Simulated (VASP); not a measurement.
# AsP in VASP: density of states with PBE+D3(BJ)

Aim: the density of states of AsP with PBE+D3(BJ).

Everything below comes from runs of VASP 6.6.1. Logs are shortened: lines on timing, memory, paths and dates and some standing lists are left out, and cuts for length are marked.

## Step 1: The slab as given

The cell holds a slab with vacuum, 2 atoms: a = 3.424 Å, b = 3.424 Å, c = 28.000 Å, α = 90.00°, β = 90.00°, γ = 120.00°.

The cell was built by a generator and needn't be a form met in nature.

## Step 2: Density of states, PBE+D3(BJ)

File POSCAR:

```
AsP
1.0
    3.4237194663      0.0000000000      0.0000000000
   -1.7118597331      2.9650280332      0.0000000000
    0.0000000000      0.0000000000     28.0000000000
P As
1 1
Direct
    0.3333333333      0.6666666667      0.5236412171
    0.6666666667      0.3333333333      0.4763587829
```

File INCAR.step1:

```
ALGO     = Fast           # electronic algorithm
DIPOL    = 0.5 0.5 0.500
EDIFF    = 1E-6           # SCF threshold, eV
ENCUT    = 520            # plane-wave cutoff, eV
GGA      = PE             # functional
IDIPOL   = 3            
ISIF     = 2              # what is computed and relaxed
ISMEAR   = 0              # smearing method
IVDW     = 12             # dispersion correction
LASPH    = T              # aspherical terms in the spheres
LCHARG   = T              # write CHGCAR
LDIPOL   = T            
LREAL    = F              # projectors in reciprocal space
LWAVE    = F              # write WAVECAR
NBANDS   = 12             # bands
NELM     = 100            # most SCF steps
PREC     = Accurate       # precision mode
SIGMA    = 0.02           # smearing width, eV
```

File KPOINTS.step1:

```
k-points
0
Gamma
  9 9 1
```

File INCAR.step2:

```
ALGO     = Fast           # electronic algorithm
DIPOL    = 0.5 0.5 0.500
EDIFF    = 1E-6           # SCF threshold, eV
ENCUT    = 520            # plane-wave cutoff, eV
GGA      = PE             # functional
ICHARG   = 11             # starting density
IDIPOL   = 3            
ISIF     = 2              # what is computed and relaxed
ISMEAR   = -5             # smearing method
IVDW     = 12             # dispersion correction
LASPH    = T              # aspherical terms in the spheres
LCHARG   = F              # write CHGCAR
LDIPOL   = T            
LORBIT   = 11             # projections on sites
LREAL    = F              # projectors in reciprocal space
LWAVE    = F              # write WAVECAR
NEDOS    = 2001           # points of the DOS
NELM     = 100            # most SCF steps
PREC     = Accurate       # precision mode
SIGMA    = 0.02           # smearing width, eV
```

File KPOINTS.step2:

```
k-points
0
Gamma
  14 14 1
```

Potentials or basis: VASP PAW PBE potentials, release 64 (P, As).

Launch:

```
$ cat potpaw_PBE.64/P/POTCAR potpaw_PBE.64/As/POTCAR > POTCAR
$ cp INCAR.step1 INCAR
$ cp KPOINTS.step1 KPOINTS
$ mpirun -np 1 vasp_std > vasp.out
$ cp INCAR.step2 INCAR
$ cp KPOINTS.step2 KPOINTS
$ mpirun -np 1 vasp_std > vasp.out
```

OUTCAR:

```text
EDIFF = 1E-6
   ENCUT = 520
   GGA = PE
   ICHARG = 11
   ISIF = 2
   ISMEAR = -5
   IVDW = 12
   LASPH = T
   LORBIT = 11
   LREAL = F
   NELM = 100
   PREC = Accurate
 IVDW          = 12

 ion  position               nearest neighbor table
   1  0.333  0.667  0.524-   2 2.38   2 2.38   2 2.38
   2  0.667  0.333  0.476-   1 2.38   1 2.38   1 2.38

  LATTYP: Found a hexagonal cell.
 ALAT       =     3.4237194663
 C/A-ratio  =     8.1782401495

  Lattice vectors:

 A1 = (   3.4237194663,   0.0000000000,   0.0000000000)
 A2 = (  -1.7118597331,   2.9650280332,   0.0000000000)
 A3 = (   0.0000000000,   0.0000000000,  28.0000000000)

Analysis of symmetry for initial positions (statically):
=====================================================================
 Subroutine PRICEL returns:
 Original cell was already a primitive cell.

 Routine SETGRP: Setting up the symmetry group for a
 hexagonal supercell.

 Subroutine GETGRP returns: Found  6 space group operations
 (whereof  6 operations were pure point group operations)
 out of a pool of 24 trial point group operations.

The static configuration has the point symmetry C_3v.

Analysis of symmetry for dynamics (positions and initial velocities):
=====================================================================
 Subroutine PRICEL returns:
 Original cell was already a primitive cell.

 Routine SETGRP: Setting up the symmetry group for a
 hexagonal supercell.

 Subroutine GETGRP returns: Found  6 space group operations
 (whereof  6 operations were pure point group operations)
 out of a pool of 24 trial point group operations.

The dynamic configuration has the point symmetry C_3v.

 Subroutine INISYM returns: Found  6 space group operations
 (whereof  6 operations are pure point group operations),
 and found     1 'primitive' translations

----------------------------------------------------------------------------------------

                                     Primitive cell

  volume of cell :     284.2399

  direct lattice vectors                    reciprocal lattice vectors
     3.423719466  0.000000000  0.000000000     0.292080005  0.168632470  0.000000000
    -1.711859733  2.965028033  0.000000000     0.000000000  0.337264939  0.000000000
     0.000000000  0.000000000 28.000000000     0.000000000  0.000000000  0.035714286

  length of vectors
     3.423719466  3.423719466 28.000000000     0.337264939  0.337264939  0.035714286

  position of ions in fractional coordinates (direct lattice)
[... 101 lines left out ...]
  volume/ion in A,a.u.               =     142.12       959.07
  Fermi-wavevector in a.u.,A,eV,Ry     =   0.536430  1.013706  3.915176  0.287757
  Thomas-Fermi vector in A             =   1.561746
   LORBIT       =     11    0 simple, 1 ext, 2 COOP (PROOUT), +10 PAW based schemes
   GGA     = PE    functional components
   LHFCALC =     F    Hartree Fock is set to
   AEXX    =    0.0000 exact exchange contribution
   IVDW    =    12    specifies the selected vdW correction
   LEPSILON=     F    determine dielectric tensor
   LRPA    =     F    only Hartree local field effects (RPA)
 non-spin polarized calculation
 RMM-DIIS sequential band-by-band and
 Fermi weights with tetrahedron method with Bloechl corrections
  energy-cutoff  :      520.00
  volume of cell :      284.24
 maximum number of plane-waves:      7713
 NGX is ok and might be reduce to    28

 number of electron      10.0000000 magnetization

 dipolmoment           0.000000      0.000000      0.026659 electrons x Angstroem

 Free energy of the ion-electron system (eV)
  ---------------------------------------------------
  ext. energy  EPLUGINS =         0.00000000
  ---------------------------------------------------
  free energy    TOTEN  =        -9.93603408 eV

  energy without entropy =       -9.93603408  energy(sigma->0) =       -9.93603408

 E-fermi :  -4.1949     XC(G=0):  -1.8942

 val. band max:       -4.1988740566   @ k =   0.0000   0.0000   0.0000
 cond. band min:      -2.4021273129   @ k =   0.3571   0.0000   0.0000
 fundamental gap:      1.7967467437
 Fermi energy:        -4.1948656169

 k-point     1 :       0.0000    0.0000    0.0000
  band No.  band energies     occupation
      1     -18.0579      2.00000
      2     -10.9793      2.00000
      3      -4.7624      2.00000
      4      -4.1989      2.00000
      5      -4.1989      2.00000
      6      -1.3383      0.00000
      7      -0.4186      0.00000
      8      -0.4172      0.00000
      9       1.3070      0.00000
[... 265 lines left out ...]
 k-point    24 :       0.3571    0.2857    0.0000
  band No.  band energies     occupation
      1     -14.4055      2.00000
      2     -13.5512      2.00000
      3      -8.9869      2.00000
      4      -6.3734      2.00000
      5      -5.9013      2.00000
      6      -2.0852      0.00000
      7       0.6179      0.00000
      8       0.9321      0.00000
      9       4.1382      0.00000

------------------------ aborting loop because EDIFF is reached ----------------------------------------

 vacuum level on the upper side and lower side of the slab       (xc-potential included)         0.226        -0.240

 Edisp (eV)   -0.42265

 E8    (eV) :    -0.1825

  FORCE on cell =-STRESS in cart. coord.  units (eV):
  Direction    XX          YY          ZZ          XY          YZ          ZX
  --------------------------------------------------------------------------------------
  -------------------------------------------------------------------------------------
  Total       0.01152     0.01152     0.03385     0.00000     0.00000     0.00000
  in kB       0.06494     0.06494     0.19082     0.00000     0.00000     0.00000
  external pressure =        0.11 kB  Pullay stress =        0.00 kB

 VOLUME and BASIS-vectors are now :
 -----------------------------------------------------------------------------
  energy-cutoff  :      520.00
  volume of cell :      284.24
      direct lattice vectors                 reciprocal lattice vectors
     3.423719466  0.000000000  0.000000000     0.292080005  0.168632470  0.000000000
    -1.711859733  2.965028033  0.000000000     0.000000000  0.337264939  0.000000000
     0.000000000  0.000000000 28.000000000     0.000000000  0.000000000  0.035714286

 POSITION                                       TOTAL-FORCE (eV/Angst)
 -----------------------------------------------------------------------------------
     -0.00000      1.97669     14.66195        -0.000000      0.000000      0.036518
      1.71186      0.98834     13.33805         0.000000     -0.000000     -0.036518
 -----------------------------------------------------------------------------------
    total drift:                                0.000014     -0.000008     -0.000180

  FREE ENERGIE OF THE ION-ELECTRON SYSTEM (eV)
  ---------------------------------------------------
  free  energy   TOTEN  =       -10.3586881145 eV

  energy  without entropy=      -10.3586881145  energy(sigma->0) =      -10.35868811

 vacuum level on the upper side and lower side of the slab         1.736         1.261

 total charge

# of ion       s       p       d       tot
------------------------------------------
    1        1.108   1.333   0.000   2.441
    2        1.285   1.400   0.057   2.742
--------------------------------------------------
tot          2.393   2.732   0.057   5.182
```

Run time: 63 s. Hardware: 1 thread of Intel Xeon 6975P-C (Granite Rapids), shared host; peak memory 0.42 GiB.

Results:

```
Valence electrons inside the program's atomic spheres : P 2.44; As 2.74
Dispersion energy per atom                            : -0.211 eV
```

States per cell in windows of 0.5 eV (zero at the valence-band top; states under -8 eV left out):
```tsv
from (eV)	total	As2_p	P1_p	P1_s	As2_s	As2_d	P1_d
-8.0	0.24	0.01	0.01	0.07	0.06	0.00	0.00
-7.5	0.28	0.01	0.01	0.08	0.08	0.00	0.00
-7.0	0.65	0.02	0.01	0.18	0.17	0.00	0.00
-6.5	0.00	0.00	0.00	0.00	0.00	0.00	0.00
-6.0	0.00	0.00	0.00	0.00	0.00	0.00	0.00
-5.5	0.00	0.00	0.00	0.00	0.00	0.00	0.00
-5.0	0.08	0.02	0.01	0.00	0.00	0.00	0.00
-4.5	0.24	0.05	0.04	0.00	0.00	0.00	0.00
-4.0	1.12	0.22	0.19	0.04	0.03	0.01	0.00
-3.5	0.38	0.07	0.07	0.01	0.01	0.00	0.00
-3.0	0.64	0.13	0.13	0.01	0.01	0.01	0.00
-2.5	0.64	0.15	0.14	0.01	0.01	0.01	0.00
-2.0	0.44	0.10	0.10	0.01	0.01	0.01	0.00
-1.5	0.91	0.19	0.19	0.03	0.03	0.01	0.00
-1.0	0.67	0.15	0.15	0.02	0.02	0.00	0.00
-0.5	0.87	0.18	0.19	0.01	0.01	0.00	0.00
0.0	0.00	0.00	0.00	0.00	0.00	0.00	0.00
0.5	0.00	0.00	0.00	0.00	0.00	0.00	0.00
1.0	0.00	0.00	0.00	0.00	0.00	0.00	0.00
1.5	0.13	0.02	0.02	0.00	0.01	0.00	0.00
2.0	0.68	0.10	0.10	0.02	0.02	0.02	0.00
2.5	0.93	0.14	0.17	0.02	0.03	0.02	0.00
3.0	0.40	0.06	0.07	0.01	0.02	0.01	0.00
3.5	0.88	0.18	0.13	0.02	0.01	0.02	0.00
4.0	0.81	0.17	0.14	0.02	0.01	0.02	0.00
4.5	1.55	0.33	0.29	0.03	0.02	0.03	0.00
5.0	0.80	0.13	0.12	0.02	0.02	0.02	0.00
5.5	0.31	0.01	0.01	0.00	0.00	0.00	0.00
6.0	0.35	0.01	0.01	0.00	0.00	0.01	0.00
6.5	0.66	0.02	0.02	0.00	0.00	0.03	0.00
7.0	0.31	0.01	0.01	0.00	0.00	0.02	0.00
7.5	0.11	0.00	0.00	0.00	0.00	0.01	0.00
```
